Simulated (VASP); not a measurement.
These are PBE GGA with D3 dispersion (Becke-Johnson damping), VASP's PBE PAW potentials (set 64) (plane waves; VASP 6.6.1) values and carry that method's errors.

VASP input:

POSCAR:
```
TlBr
1
    3.9900000000     0.0000000000     0.0000000000
    0.0000000000     3.9900000000     0.0000000000
    0.0000000000     0.0000000000     3.9900000000
Tl Br
1 1
Direct
  0.0000000000   0.0000000000   0.0000000000
  0.5000000000   0.5000000000   0.5000000000
```

KPOINTS:
```
kpoints
0
Gamma
 6 6 6
```

**INCAR**
```
! general
SYSTEM  = TlBr
PREC    = Accurate
ENCUT   = 520
LREAL   = .False.
LASPH   = .True.

! electronic loop
EDIFF   = 1E-6
NELM    = 100
ALGO    = Normal
LMAXMIX = 4

! smearing
ISMEAR  = 0
SIGMA   = 0.05

! functional
GGA     = PE
IVDW    = 12

! ions
IBRION  = 2
NSW     = 60
ISIF    = 3
EDIFFG  = -0.01

! output
LWAVE   = .False.
LCHARG  = .False.
```

POTCAR, in this order: Tl_d Br (PBE.64 set). Program: vasp_std.

The run wrote:

File OSZICAR:
```
       N       E                     dE             d eps       ncg     rms          rms(c)
DAV:   1     0.932781964690E+02    0.93278E+02   -0.98493E+03   600   0.123E+03
DAV:   2    -0.166303897005E+01   -0.94941E+02   -0.92399E+02   662   0.242E+02
DAV:   3    -0.578191587143E+01   -0.41189E+01   -0.41087E+01   626   0.436E+01
DAV:   4    -0.580723980617E+01   -0.25324E-01   -0.25320E-01   662   0.409E+00
DAV:   5    -0.580743625251E+01   -0.19645E-03   -0.19645E-03   638   0.373E-01    0.277E+00
DAV:   6    -0.556043950669E+01    0.24700E+00   -0.43036E-01   628   0.364E+00    0.163E+00
DAV:   7    -0.553483905677E+01    0.25600E-01   -0.14027E-01   572   0.183E+00    0.867E-01
DAV:   8    -0.553559408725E+01   -0.75503E-03   -0.16944E-02   608   0.966E-01    0.136E-01
DAV:   9    -0.553540613081E+01    0.18796E-03   -0.12961E-03   664   0.217E-01    0.730E-02
DAV:  10    -0.553554033431E+01   -0.13420E-03   -0.32030E-04   578   0.105E-01    0.194E-02
DAV:  11    -0.553553806910E+01    0.22652E-05   -0.40713E-05   614   0.478E-02    0.577E-03
DAV:  12    -0.553553862491E+01   -0.55582E-06   -0.35183E-06   590   0.117E-02
   1 F= -.60800188E+01 E0= -.60800188E+01  d E =-.608002E+01
       N       E                     dE             d eps       ncg     rms          rms(c)
DAV:   1    -0.553575235385E+01   -0.21428E-03   -0.25622E-02   560   0.135E+00    0.207E-01
DAV:   2    -0.553460054911E+01    0.11518E-02   -0.22759E-03   560   0.376E-01    0.674E-02
DAV:   3    -0.553442885382E+01    0.17170E-03   -0.64172E-04   560   0.203E-01    0.486E-02
DAV:   4    -0.553442964535E+01   -0.79153E-06   -0.14720E-05   566   0.290E-02    0.430E-03
DAV:   5    -0.553442918973E+01    0.45562E-06   -0.36357E-06   458   0.149E-02
   2 F= -.60801087E+01 E0= -.60801087E+01  d E =-.898904E-04
       N       E                     dE             d eps       ncg     rms          rms(c)
DAV:   1    -0.553424955011E+01    0.18010E-03   -0.12151E-02   560   0.927E-01    0.142E-01
DAV:   2    -0.553370654106E+01    0.54301E-03   -0.10700E-03   560   0.258E-01    0.463E-02
DAV:   3    -0.553362576075E+01    0.80780E-04   -0.30272E-04   560   0.139E-01    0.336E-02
DAV:   4    -0.553362705720E+01   -0.12964E-05   -0.69440E-06   566   0.199E-02    0.298E-03
DAV:   5    -0.553362682852E+01    0.22868E-06   -0.16756E-06   280   0.103E-02
   3 F= -.60801600E+01 E0= -.60801600E+01  d E =-.141177E-03
       N       E                     dE             d eps       ncg     rms          rms(c)
DAV:   1    -0.553442395811E+01   -0.79690E-03   -0.48492E-02   560   0.185E+00    0.285E-01
DAV:   2    -0.553224932203E+01    0.21746E-02   -0.42998E-03   560   0.518E-01    0.927E-02
DAV:   3    -0.553192433029E+01    0.32499E-03   -0.12152E-03   560   0.279E-01    0.669E-02
DAV:   4    -0.553192380167E+01    0.52862E-06   -0.27962E-05   566   0.400E-02    0.591E-03
DAV:   5    -0.553192293617E+01    0.86551E-06   -0.69259E-06   566   0.205E-02
   4 F= -.60802146E+01 E0= -.60802146E+01  d E =-.195783E-03
```

**OUTCAR**
```
------------------------ aborting loop because EDIFF is reached ----------------------------------------
 Edisp (eV)   -0.54829
  FORCE on cell =-STRESS in cart. coord.  units (eV):
  Direction    XX          YY          ZZ          XY          YZ          ZX
  --------------------------------------------------------------------------------------
  Total       0.00082     0.00082     0.00082     0.00000     0.00000    -0.00000
  in kB       0.02073     0.02073     0.02073     0.00000     0.00000    -0.00000
  external pressure =        0.02 kB  Pullay stress =        0.00 kB
  volume of cell :       63.00
      direct lattice vectors                 reciprocal lattice vectors
     3.979106418 -0.000000000  0.000000000     0.251312706 -0.000000000 -0.000000000
     0.000000000  3.979106418 -0.000000000     0.000000000  0.251312706 -0.000000000
     0.000000000  0.000000000  3.979106418    -0.000000000  0.000000000  0.251312706
  FREE ENERGIE OF THE ION-ELECTRON SYSTEM (eV)
  ---------------------------------------------------
  free  energy   TOTEN  =        -6.0802146168 eV

  energy  without entropy=       -6.0802146168  energy(sigma->0) =       -6.08021462

 reached required accuracy - stopping structural energy minimisation
```
(Selected blocks of OUTCAR.)

File CONTCAR:
```
TlBr
   1.00000000000000
     3.9791064180186178   -0.0000000000000000    0.0000000000000000
     0.0000000000000000    3.9791064180186178   -0.0000000000000000
     0.0000000000000000    0.0000000000000000    3.9791064180186178
  Tl              Br
     1     1
Direct
     0.0000000000000000    0.0000000000000000    0.0000000000000000
     0.5000000000000000    0.5000000000000000    0.5000000000000000
```

OUTCAR:
```
 val. band max:        2.3896042586   @ k =   0.5000   0.0000   0.0000

 cond. band min:       4.2495625857   @ k =   0.5000   0.0000   0.0000


 Fermi energy:         2.6225426401

 k-point     1 :       0.0000    0.0000    0.0000
  band No.  band energies     occupation
      1     -11.3488      2.00000
      2      -7.7168      2.00000
      3      -7.7168      2.00000
      4      -7.5398      2.00000
      5      -7.5398      2.00000
      6      -7.5398      2.00000
      7      -2.2607      2.00000
      8       1.0844      2.00000
      9       1.0844      2.00000
     10       1.0844      2.00000
     11       9.4035      0.00000
     12       9.4035      0.00000
     13       9.6216      0.00000
     14       9.6216      0.00000

 k-point     2 :       0.1667    0.0000    0.0000
  band No.  band energies     occupation
      1     -11.2923      2.00000
      2      -7.7142      2.00000
      3      -7.6838      2.00000
      4      -7.5551      2.00000
      5      -7.5551      2.00000
      6      -7.5384      2.00000
      7      -2.4908      2.00000
      8       1.1993      2.00000
      9       1.1993      2.00000
     10       1.2432      2.00000
     11       7.5989      0.00000
     12       9.2482      0.00000
     13       9.2482      0.00000
     14       9.5743      0.00000

 k-point     3 :       0.3333    0.0000    0.0000
  band No.  band energies     occupation
      1     -11.1739      2.00000
      2      -7.7090      2.00000
      3      -7.6200      2.00000
      4      -7.5852      2.00000
      5      -7.5852      2.00000
      6      -7.5357      2.00000
      7      -2.9358      2.00000
      8       1.4485      2.00000
      9       1.4485      2.00000
     10       1.7970      2.00000
     11       5.4373      0.00000
     12       8.5166      0.00000
     13       8.5166      0.00000
     14      10.0333      0.00000

 k-point     4 :       0.5000    0.0000    0.0000
  band No.  band energies     occupation
...
```

Unless said otherwise, spin-orbit coupling is left out, though it shifts the bands of the heavy elements here.

The compound is TlBr in the CsCl type structure. This run relaxes it. Symmetry was kept, so distortions that lower it aren't found.
